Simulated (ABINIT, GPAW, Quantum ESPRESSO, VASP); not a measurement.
## One structure in several programs: Ge (Fd-3m, 2 atoms in the cell)

Self-consistent single point.

```xyz
2
Lattice="0.0000 2.8511 2.8511 2.8511 0.0000 2.8511 2.8511 2.8511 0.0000" Properties=species:S:1:pos:R:3 pbc="T T T"
Ge     0.0000     0.0000     0.0000
Ge     1.4255     1.4255     1.4255
```

All programs got the same cell, k-point mesh and kind of occupations (in GPAW's words: kpts = 5 5 5; mesh shift (steps) = 0 0 0; occupations.name = fermi-dirac; occupations.width = 0.01 eV); potentials, basis and cutoffs are each program's usual ones.

| code | model | pressure (GPa) | cutoff |
|---|---|---|---|
| GPAW | PBE, GPAW PAW datasets PBE (gpaw-data 1.0.1) | 2.50 | 550 eV |
| Quantum ESPRESSO | PBE, PSlibrary PAW (PBE) pseudopotentials | 2.61 | 30 Ry |
| ABINIT | PBE, norm-conserving pseudopotentials (PseudoDojo nc-sr-05 PBE standard) | 2.34 | 39 Ha |
| VASP | PBE, VASP's PBE PAW potentials (set 64) | 0.88 | 300 eV |

The spread over the programs that give each value: pressure within 1.73 GPa.

The starting cell has typed, rounded lattice constants, without a prior relaxation at this level. Its lattice was rescaled by a random factor within 2.5 % of one. On GPAW's run: The log's line on a gap gives a spacing of levels on this mesh, which the program prints for metals too.

Task: Why do the programs differ, and what cannot be compared?

Result: Differences of this kind can come from the potentials, where these differ, and from what each basis and cutoff leave unconverged. The valence holds different numbers of electrons (GPAW 8, Quantum ESPRESSO 8, ABINIT 28, VASP 28). The zero of total energies and Fermi levels follows the potentials and each program's conventions, so they are not compared here. In the pressure, VASP (by 1.54) lies more than 1 GPa from the median of the plane-wave programs.

VASP's run is marked for a possible Pulay error in its stress at this cutoff; no cutoff test was made.

Left out of this page: unnamed code, CP2K, PySCF, Elk and FLEUR (not drawn, or without a comparable value); SIESTA (unsound by tests on forces, stress, charge or solver warnings).

Keys are those of the unnamed code.
